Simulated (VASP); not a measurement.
# YbSi3 (Pm-3m) in VASP: a series of runs

The runs below take YbSi3 through single point, with RPBE, PBEsol.

All numbers are computed with VASP 6.6.1; they aren't measurements. Logs are shortened: lines on timing, memory, paths and dates and some standing lists are left out, and cuts for length are marked.

### Step 1. The cell of the first run

It takes space group Pm-3m (No. 221, cubic). Conventional cell: a = 4.067 Å, b = 4.067 Å, c = 4.067 Å, α = 90.00°, β = 90.00°, γ = 90.00°. Yb (site symmetry m-3m) has 12 Si at 2.88 Å within 3.8 Å. Si (site symmetry 4/mmm) has 4 Yb at 2.88 Å and 8 Si at 2.88 Å within 3.8 Å.

### Step 2. Single point, RPBE

Contents of INCAR:

```
  PREC = Accurate
  ENCUT = 600
  EDIFF = 1E-6
  ISMEAR = 0
  SIGMA = 0.05
  LREAL = F
  LASPH = T
  NELM = 200
  ALGO = Normal
  ISIF = 2
  LWAVE = F
  LCHARG = T
  GGA = RP
  LELF = T
  LVHAR = T
  NBANDS = 26
  GGA_COMPAT = F
  LMAXMIX = 6
```

Contents of KPOINTS:

```
Automatic mesh
0
Gamma
  8 8 8
  0.5 0.5 0.5
```

Contents of POSCAR:

```
YbSi3
1.0
    4.0672592765      0.0000000000      0.0000000000
    0.0000000000      4.0672592765      0.0000000000
    0.0000000000      0.0000000000      4.0672592765
Yb Si
1 3
Direct
    0.0000000000      0.0000000000      0.0000000000
    0.0000000000      0.5000000000      0.5000000000
    0.5000000000      0.5000000000      0.0000000000
    0.5000000000      0.0000000000      0.5000000000
```

Potentials or basis: VASP PAW PBE potentials, release 64 (Yb, Si).

Run with:

```
$ cat potpaw_PBE.64/Yb/POTCAR potpaw_PBE.64/Si/POTCAR > POTCAR
$ mpirun -np 1 vasp_std > vasp.out
```

OUTCAR:

```text
PREC = Accurate
   ENCUT = 600
   EDIFF = 1E-6
   ISMEAR = 0
   LREAL = F
   LASPH = T
   NELM = 200
   ISIF = 2
   GGA = RP

 ion  position               nearest neighbor table
   1  0.000  0.000  0.000-   2 2.88   3 2.88   4 2.88   2 2.88   4 2.88   2 2.88   3 2.88   2 2.88
                             3 2.88   4 2.88   4 2.88   3 2.88
   2  0.000  0.500  0.500-   1 2.88   3 2.88   4 2.88   1 2.88   3 2.88   1 2.88   4 2.88   1 2.88
                             3 2.88   4 2.88   3 2.88   4 2.88
   3  0.500  0.500  0.000-   1 2.88   2 2.88   4 2.88   2 2.88   4 2.88   1 2.88   4 2.88   4 2.88
                             1 2.88   2 2.88   2 2.88   1 2.88
   4  0.500  0.000  0.500-   1 2.88   2 2.88   3 2.88   1 2.88   3 2.88   2 2.88   3 2.88   3 2.88
                             1 2.88   2 2.88   1 2.88   2 2.88

  LATTYP: Found a simple cubic cell.
 ALAT       =     4.0672592765

  Lattice vectors:

 A1 = (   4.0672592765,   0.0000000000,   0.0000000000)
 A2 = (   0.0000000000,   4.0672592765,   0.0000000000)
 A3 = (   0.0000000000,   0.0000000000,   4.0672592765)

Analysis of symmetry for initial positions (statically):
=====================================================================
 Subroutine PRICEL returns:
 Original cell was already a primitive cell.

 Routine SETGRP: Setting up the symmetry group for a
 simple cubic supercell.

 Subroutine GETGRP returns: Found 48 space group operations
 (whereof 48 operations were pure point group operations)
 out of a pool of 48 trial point group operations.

The static configuration has the point symmetry O_h .

Analysis of symmetry for dynamics (positions and initial velocities):
=====================================================================
 Subroutine PRICEL returns:
 Original cell was already a primitive cell.

 Routine SETGRP: Setting up the symmetry group for a
 simple cubic supercell.

 Subroutine GETGRP returns: Found 48 space group operations
 (whereof 48 operations were pure point group operations)
 out of a pool of 48 trial point group operations.

The dynamic configuration has the point symmetry O_h .

 Subroutine INISYM returns: Found 48 space group operations
 (whereof 48 operations are pure point group operations),
 and found     1 'primitive' translations

----------------------------------------------------------------------------------------

                                     Primitive cell

  volume of cell :      67.2830

  direct lattice vectors                    reciprocal lattice vectors
     4.067259276  0.000000000  0.000000000     0.245865811  0.000000000  0.000000000
     0.000000000  4.067259276  0.000000000     0.000000000  0.245865811  0.000000000
     0.000000000  0.000000000  4.067259276     0.000000000  0.000000000  0.245865811

  length of vectors
     4.067259276  4.067259276  4.067259276     0.245865811  0.245865811  0.245865811

  position of ions in fractional coordinates (direct lattice)
     0.000000000  0.000000000  0.000000000
     0.000000000  0.500000000  0.500000000
     0.500000000  0.500000000  0.000000000
     0.500000000  0.000000000  0.500000000

  ion indices of the primitive-cell ions
   primitive index   ion index
                 1           1
                 2           2
                 3           3
                 4           4

----------------------------------------------------------------------------------------

 KPOINTS: Automatic mesh

Automatic generation of k-mesh.
 Grid dimensions read from file:
 generate k-points for:    8    8    8

 Generating k-lattice:

  Cartesian coordinates                     Fractional coordinates (reciprocal lattice)
     0.030733226  0.000000000  0.000000000     0.125000000  0.000000000  0.000000000
     0.000000000  0.030733226  0.000000000     0.000000000  0.125000000  0.000000000
     0.000000000  0.000000000  0.030733226     0.000000000  0.000000000  0.125000000

  Length of vectors
     0.030733226  0.030733226  0.030733226

  Shift w.r.t. Gamma in fractional coordinates (k-lattice)
     0.500000000  0.500000000  0.500000000

 Subroutine IBZKPT returns following result:
 ===========================================

 Found     20 irreducible k-points:

 Following reciprocal coordinates:
            Coordinates               Weight
  0.062500  0.062500  0.062500      8.000000
  0.187500  0.062500  0.062500     24.000000
  0.312500  0.062500  0.062500     24.000000
  0.437500  0.062500  0.062500     24.000000
  0.187500  0.187500  0.062500     24.000000
  0.312500  0.187500  0.062500     48.000000
[... 12 lines left out ...]
  0.437500  0.437500  0.312500     24.000000
  0.437500  0.437500  0.437500      8.000000
   k-points           NKPTS =     20   k-points in BZ     NKDIM =     20   number of bands    NBANDS=     26
   number of dos      NEDOS =    301   number of ions     NIONS =      4
   total plane-waves  NPLWV =  32768
   dimension x,y,z NGX =    32 NGY =   32 NGZ =   32
   dimension x,y,z NGXF=    64 NGYF=   64 NGZF=   64
   ions per type =               1   3
   NGX,Y,Z   is equivalent  to a cutoff of  13.08, 13.08, 13.08 a.u.
   NGXF,Y,Z  is equivalent  to a cutoff of  26.16, 26.16, 26.16 a.u.
 SYSTEM =  unknown system
   PREC   = accura    normal or accurate (medium, high low for compatibility)
   ISTART =      0    job   : 0-new  1-cont  2-samecut
   ICHARG =      2    charge: 1-file 2-atom 10-const
   ISPIN  =      1    spin polarized calculation?
   LNONCOLLINEAR =      F non collinear calculations
   LSORBIT =      F    spin-orbit coupling
   LASPH  =      T    aspherical Exc in radial PAW
   ENCUT  =  600.0 eV  44.10 Ry    6.64 a.u.   8.12  8.12  8.12*2*pi/ulx,y,z
   NELM   =    200;   NELMIN=  2; NELMDL= -5     # of ELM steps
   EDIFF  = 0.1E-05   stopping-criterion for ELM
   LREAL  =      F    real-space projection
   EDIFFG = 0.1E-04   stopping-criterion for IOM
   NSW    =      0    number of steps for IOM
   IBRION =     -1    ionic relax: 0-MD 1-quasi-New 2-CG
   NFREE  =      0    steps in history (QN), initial steepest desc. (CG)
   ISIF   =      2    stress and relaxation
   ISYM   =      2    0-nonsym 1-usesym 2-fastsym
   POTIM  = 0.5000    time-step for ionic-motion
   TEBEG  =    0.0;   TEEND  =   0.0 temperature during run
   PSTRESS=    0.0 pullay stress
   NELECT =      36.0000    total number of electrons
   NUPDOWN=      -1.0000    fix difference up-down
   EMIN   =  10.00;   EMAX   =-10.00  energy-range for DOS
   EFERMI =   0.00;   METHOD = LEGACY
   ISMEAR =     0;   SIGMA  =   0.05  broadening in eV -4-tet -1-fermi 0-gaus
   EFERMI_NEDOS =   21; number of points for ismear=-14 and -15
   IALGO  =     38    algorithm
   IMIX   =      4    mixing-type and parameters
     AMIX     =   0.40;   BMIX     =  1.00
     AMIX_MAG =   1.60;   BMIX_MAG =  1.00
  volume/ion in A,a.u.               =      16.82       113.51
  Fermi-wavevector in a.u.,A,eV,Ry     =   1.329047  2.511535 24.032882  1.766367
  Thomas-Fermi vector in A             =   2.458239
   LORBIT       =      0    0 simple, 1 ext, 2 COOP (PROOUT), +10 PAW based schemes
   GGA     = RP    functional components
   LHFCALC =     F    Hartree Fock is set to
   AEXX    =    0.0000 exact exchange contribution
   IVDW    =     0    specifies the selected vdW correction
   LEPSILON=     F    determine dielectric tensor
   LRPA    =     F    only Hartree local field effects (RPA)
 non-spin polarized calculation
 Gauss-broadening in eV      SIGMA  =   0.05
  energy-cutoff  :      600.00
  volume of cell :       67.28
 maximum number of plane-waves:      2276
   NGX = 17   NGY = 17   NGZ = 17

 number of electron      36.0000020 magnetization

 Free energy of the ion-electron system (eV)
  ---------------------------------------------------
  ext. energy  EPLUGINS =         0.00000000
  ---------------------------------------------------
  free energy    TOTEN  =       -19.25110821 eV

  energy without entropy =      -19.25086677  energy(sigma->0) =      -19.25098749

 E-fermi :   7.5472     XC(G=0): -11.2502

 val. band max:        7.4599094122   @ k =   0.1875   0.1875   0.0625
 cond. band min:       7.6291122723   @ k =   0.3125   0.1875   0.1875
 fundamental gap:      0.1692028601
 Fermi energy:         7.5472446352

 k-point     1 :       0.0625    0.0625    0.0625
  band No.  band energies     occupation
      1     -43.9035      2.00000
      2     -16.2064      2.00000
      3     -16.2049      2.00000
      4     -16.2049      2.00000
      5      -4.6886      2.00000
      6       2.0263      2.00000
[... 18 lines left out ...]
     25      12.4064      0.00000
     26      12.4064      0.00000

 k-point     2 :       0.1875    0.0625    0.0625
  band No.  band energies     occupation
      1     -43.9030      2.00000
      2     -16.2403      2.00000
      3     -16.2024      2.00000
      4     -16.2015      2.00000
      5      -4.3765      2.00000
      6       0.9070      2.00000
[... 18 lines left out ...]
     25      12.0187      0.00000
     26      12.7702      0.00000

 k-point     3 :       0.3125    0.0625    0.0625
  band No.  band energies     occupation
      1     -43.9023      2.00000
      2     -16.2888      2.00000
      3     -16.1976      2.00000
      4     -16.1967      2.00000
      5      -3.7806      2.00000
      6      -0.4322      2.00000
[... 18 lines left out ...]
     25      11.9049      0.00000
     26      13.2872      0.00000

 k-point     4 :       0.4375    0.0625    0.0625
  band No.  band energies     occupation
      1     -43.9018      2.00000
      2     -16.3226      2.00000
      3     -16.1941      2.00000
      4     -16.1933      2.00000
      5      -2.9875      2.00000
      6      -1.6244      2.00000
[... 18 lines left out ...]
     25      12.4350      0.00000
     26      14.5669      0.00000

 k-point     5 :       0.1875    0.1875    0.0625
  band No.  band energies     occupation
      1     -43.9025      2.00000
      2     -16.2390      2.00000
      3     -16.2330      2.00000
      4     -16.1985      2.00000
      5      -4.0771      2.00000
      6       0.9240      2.00000
[... 18 lines left out ...]
     25      12.1132      0.00000
     26      12.4654      0.00000

 k-point     6 :       0.3125    0.1875    0.0625
  band No.  band energies     occupation
      1     -43.9019      2.00000
      2     -16.2835      2.00000
      3     -16.2297      2.00000
      4     -16.1938      2.00000
      5      -3.5072      2.00000
      6      -0.2124      2.00000
[... 311 lines left out ...]
 k-point    17 :       0.3125    0.3125    0.3125
  band No.  band energies     occupation
      1     -43.9000      2.00000
      2     -16.2681      2.00000
      3     -16.2604      2.00000
      4     -16.2604      2.00000
      5      -2.2914      2.00000
      6       0.2958      2.00000
[... 18 lines left out ...]
     25      12.9842      0.00000
     26      12.9842      0.00000

 k-point    18 :       0.4375    0.3125    0.3125
  band No.  band energies     occupation
      1     -43.8996      2.00000
      2     -16.2931      2.00000
      3     -16.2601      2.00000
      4     -16.2553      2.00000
      5      -1.7229      2.00000
      6      -0.3814      2.00000
[... 18 lines left out ...]
     25      12.9139      0.00000
     26      13.9301      0.00000

 k-point    19 :       0.4375    0.4375    0.3125
  band No.  band energies     occupation
      1     -43.8991      2.00000
      2     -16.2876      2.00000
      3     -16.2867      2.00000
      4     -16.2527      2.00000
      5      -1.2043      2.00000
      6      -0.1914      2.00000
[... 18 lines left out ...]
     25      13.8114      0.00000
     26      13.9217      0.00000

 k-point    20 :       0.4375    0.4375    0.4375
  band No.  band energies     occupation
      1     -43.8986      2.00000
      2     -16.2822      2.00000
      3     -16.2809      2.00000
      4     -16.2809      2.00000
      5      -0.6691      2.00000
      6      -0.1419      2.00000
[... 18 lines left out ...]
     25      14.0552      0.00000
     26      14.1040      0.00000

------------------------ aborting loop because EDIFF is reached ----------------------------------------

  FORCE on cell =-STRESS in cart. coord.  units (eV):
  Direction    XX          YY          ZZ          XY          YZ          ZX
  --------------------------------------------------------------------------------------
  -------------------------------------------------------------------------------------
  Total        0.7580537      0.7580537      0.7580537      0.0000000      0.0000000     -0.0000000
  in kB       18.0511555     18.0511555     18.0511555      0.0000000      0.0000000     -0.0000000
  external PRESSURE =      18.0511555 kB  Pullay stress =       0.0000000 kB

 VOLUME and BASIS-vectors are now :
 -----------------------------------------------------------------------------
  energy-cutoff  :      600.00
  volume of cell :       67.28
      direct lattice vectors                 reciprocal lattice vectors
     4.067259276  0.000000000  0.000000000     0.245865811  0.000000000  0.000000000
     0.000000000  4.067259276  0.000000000     0.000000000  0.245865811  0.000000000
     0.000000000  0.000000000  4.067259276     0.000000000  0.000000000  0.245865811

 POSITION                                       TOTAL-FORCE (eV/Angst)
 -----------------------------------------------------------------------------------
      0.00000      0.00000      0.00000         0.000000      0.000000      0.000000
      0.00000      2.03363      2.03363         0.000000      0.000000      0.000000
      2.03363      2.03363      0.00000         0.000000      0.000000      0.000000
      2.03363      0.00000      2.03363         0.000000      0.000000      0.000000
 -----------------------------------------------------------------------------------
    total drift:                                0.000000      0.000000      0.000000

  FREE ENERGIE OF THE ION-ELECTRON SYSTEM (eV)
  ---------------------------------------------------
  free  energy   TOTEN  =       -19.2511082116 eV

  energy  without entropy=      -19.2508667668  energy(sigma->0) =      -19.25098749
```

It took 77 s on 1 thread of Intel Xeon (Emerald Rapids), shared host; peak memory 0.21 GiB.

What came out:

| Item | Value |
| --- | --- |
| Free energy | -19.2511 eV |
| Pressure | 1.8 GPa |
| Band gap on the k mesh | zero (bands 18 and 19 overlap by 1.21 eV) |

Caveat: the PAW data sets were made with another functional, which shifts forces and pressure a little; spin-orbit coupling is left out, which moves the levels of the heavy elements. Spin polarisation is off, so any magnetic state and its effect on volume and gap are missing.

### Step 3. Single point, PBEsol

Contents of INCAR:

```
PREC     = Accurate       # precision mode
ENCUT    = 600            # plane-wave cutoff, eV
EDIFF    = 1E-6           # SCF threshold, eV
ISMEAR   = 0              # smearing method
SIGMA    = 0.05           # smearing width, eV
LREAL    = F              # projectors in reciprocal space
LASPH    = T              # aspherical terms in the spheres
NELM     = 200            # most SCF steps
ALGO     = Normal         # electronic algorithm
ISIF     = 2              # what is computed and relaxed
LWAVE    = F              # write WAVECAR
LCHARG   = F              # write CHGCAR
GGA      = PS             # functional
NBANDS   = 26             # bands
GGA_COMPAT= F            
LMAXMIX  = 6              # l up to which the mixer works
```

Contents of KPOINTS:

```
Automatic mesh
0
Gamma
  8 8 8
```

POSCAR is that of step 2.

Potentials or basis: VASP PAW PBE potentials, release 64 (Yb, Si).

Run with:

```
$ cat potpaw_PBE.64/Yb/POTCAR potpaw_PBE.64/Si/POTCAR > POTCAR
$ mpirun -np 1 vasp_std > vasp.out
```

OUTCAR:

```text
PREC = Accurate
   ENCUT = 600
   EDIFF = 1E-6
   ISMEAR = 0
   LREAL = F
   LASPH = T
   NELM = 200
   ISIF = 2
   GGA = PS

 ion  position               nearest neighbor table
   1  0.000  0.000  0.000-   2 2.88   3 2.88   4 2.88   2 2.88   4 2.88   2 2.88   3 2.88   2 2.88
                             3 2.88   4 2.88   4 2.88   3 2.88
   2  0.000  0.500  0.500-   1 2.88   3 2.88   4 2.88   1 2.88   3 2.88   1 2.88   4 2.88   1 2.88
                             3 2.88   4 2.88   3 2.88   4 2.88
   3  0.500  0.500  0.000-   1 2.88   2 2.88   4 2.88   2 2.88   4 2.88   1 2.88   4 2.88   4 2.88
[... 900 lines left out ...]
  --------------------------------------------------------------------------------------
  -------------------------------------------------------------------------------------
  Total       -1.3052217     -1.3052217     -1.3052217      0.0000000     -0.0000000      0.0000000
  in kB      -31.0805922    -31.0805922    -31.0805922      0.0000000     -0.0000000      0.0000000
  external PRESSURE =     -31.0805922 kB  Pullay stress =       0.0000000 kB

 VOLUME and BASIS-vectors are now :
 -----------------------------------------------------------------------------
  energy-cutoff  :      600.00
  volume of cell :       67.28
      direct lattice vectors                 reciprocal lattice vectors
     4.067259276  0.000000000  0.000000000     0.245865811  0.000000000  0.000000000
     0.000000000  4.067259276  0.000000000     0.000000000  0.245865811  0.000000000
     0.000000000  0.000000000  4.067259276     0.000000000  0.000000000  0.245865811

 POSITION                                       TOTAL-FORCE (eV/Angst)
 -----------------------------------------------------------------------------------
      0.00000      0.00000      0.00000         0.000000      0.000000      0.000000
      0.00000      2.03363      2.03363         0.000000      0.000000      0.000000
      2.03363      2.03363      0.00000         0.000000      0.000000      0.000000
      2.03363      0.00000      2.03363         0.000000      0.000000      0.000000
 -----------------------------------------------------------------------------------
    total drift:                               -0.000000      0.000000      0.000000

  FREE ENERGIE OF THE ION-ELECTRON SYSTEM (eV)
  ---------------------------------------------------
  free  energy   TOTEN  =       -22.4585829355 eV

  energy  without entropy=      -22.4577360868  energy(sigma->0) =      -22.45815951
```

stdout:

```text
POSCAR found type information on POSCAR YbSi
 POSCAR found :  2 types and       4 ions
 scaLAPACK will be used
 -----------------------------------------------------------------------------
|                                                                             |
|                                                                             |
|     You enforced a specific xc type in the INCAR file but a different       |
|     I HOPE YOU KNOW WHAT YOU ARE DOING!                                     |
|                                                                             |
 -----------------------------------------------------------------------------

 LDA part: xc-table for (Slater+PW92), standard interpolation
 POSCAR, INCAR and KPOINTS ok, starting setup
 FFT: planning ... GRIDC
 FFT: planning ... GRID_SOFT
 FFT: planning ... GRID
 WAVECAR not read
 entering main loop
```

It took 3.2 min on 1 thread of Intel Xeon (Emerald Rapids), shared host; peak memory 0.23 GiB.

Results:

```yaml
Free_energy: -22.4586 eV
Pressure: -3.1 GPa
Band_gap_on_the_k_mesh: zero (bands 18 and 19 overlap by 1.48 eV)
```

Levels at points of the mesh, in eV from the Fermi level:
```tsv
k point	band 16	band 17	band 18	band 19	band 20	band 21
(0.00, 0.00, 0.00)	-0.62	-0.62	1.02	2.17	2.17	2.17
(0.50, 0.00, 0.00)	-0.73	-0.53	0.18	0.18	0.63	1.41
(0.50, 0.50, 0.00)	-0.76	-0.71	-0.41	-0.10	1.53	1.53
(0.50, 0.50, 0.50)	-0.73	-0.73	-0.69	0.99	5.16	5.16
```

Caveat: the cell stands under tension; the PAW data sets were made with another functional, which shifts forces and pressure a little; spin-orbit coupling is left out, which moves the levels of the heavy elements.

The gap in the log of VASP goes by the Fermi energy; the results here count the filled bands.